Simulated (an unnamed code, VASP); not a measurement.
# TePtCSeO: VASP beside the unnamed code

INCAR

```
SYSTEM = TePtCSeO
ALGO = Fast
DIPOL = 0.5 0.5 0.344
EDIFF = 1E-6
ENCUT = 520
GGA = PE
IDIPOL = 3
ISIF = 2
ISMEAR = 0
IVDW = 12
LASPH = .TRUE.
LCHARG = .FALSE.
LDIPOL = .TRUE.
LREAL = .FALSE.
LWAVE = .FALSE.
NBANDS = 24
NELM = 100
PREC = Accurate
SIGMA = 0.05
```

KPOINTS

```
k-points
0
G
  9 9 1
  0 0 0
```

Contents of POSCAR:

```
TePtCSeO
1.0
    3.8468048612      0.0000000000      0.0000000000
   -1.9234024306      3.3314307332      0.0000000000
    0.0000000000      0.0000000000     21.2824599804
Pt Se Te O C
1 1 1 1 1
Direct
    0.0000000000      0.0000000000      0.2550918819
    0.3333333333      0.6666666667      0.3163384302
    0.6666666667      0.3333333333      0.1879481979
    0.3333333333      1.0000000000      0.4526008736
    0.3333333333      1.0000000000      0.5066359805
```

Input for the unnamed code:

```yaml
crystal:
  lattice:
    - [3.8468048612, 0.0, 0.0]
    - [-1.9234024306, 3.3314307332, 0.0]
    - [0.0, 0.0, 21.2824599804]
  atoms:
    - { symbol: Pt, position: [0.0, 0.0, 0.2550918819] }
    - { symbol: Se, position: [0.3333333333, 0.6666666667, 0.3163384302] }
    - { symbol: Te, position: [0.6666666667, 0.3333333333, 0.1879481979] }
    - { symbol: O, position: [0.3333333333, 1.0, 0.4526008736] }
    - { symbol: C, position: [0.3333333333, 1.0, 0.5066359805] }
basis:
  ecutwfc: 420
kpoints:
  mp_grid: { grid: [9, 9, 1] }
hamiltonian:
  xc: pbe
  dispersion: d3bj
scf:
  occupations: { method: gaussian, width: 0.05 }
output:
  forces: true
  eigenvalues: true
efield:
  axis: 3
  dipole_correction: true
  ramp_width: 0.04
```

Alike in both runs: task single point; functional PBE; dispersion D3(BJ); k mesh 9 × 9 × 1; occupations gaussian, width 0.05 eV; no spin polarisation.

```csv
,VASP,unnamed code
version,VASP 6.6.1,unnamed code
potentials or method,"VASP PAW PBE potentials, release 64 (Pt, Se, Te, O, C)","scalar-relativistic, plane waves, PAW"
plane-wave cutoff (eV),520,420
valence electrons in the cell,32,60
```

|  | VASP | unnamed code | unnamed code less VASP |
| --- | --- | --- | --- |
| gap on the k mesh at the Fermi level (eV) | 0.97 | 0.97 | +0.006 |
| least direct gap on the mesh (eV) | 1.26 | 1.27 | +0.012 |
| rms of the force components (eV/Å) | 0.280 | 0.585 | +0.3047 |

Atom by atom the forces differ by 0.308 eV/Å (rms over components). One of these differences is far larger than is usual between the two programs; its cause wasn't traced. The functional is the same, so the differences come from potentials, cutoffs and numerics. The two sets of potentials don't hold the same shells in valence.

Caveats: the standard files for N, O and F lose accuracy on very short bonds; spin-orbit coupling is left out, which moves the levels of the heavy elements.

Cost of the runs:

- unnamed code: 30 s of wall time on 1 thread of an Intel Xeon Platinum 8488C (Sapphire Rapids), started by `dft run input.yaml --threads 1 --pin off --max-ram 3072MiB --backend cpu --events-out ev --progress --plain --runs-dir out`.

Each run was timed once on a shared host, so it is rough. A run may also have computed things that aren't shown. The unnamed code was a development build. These times show the scale of the cost.
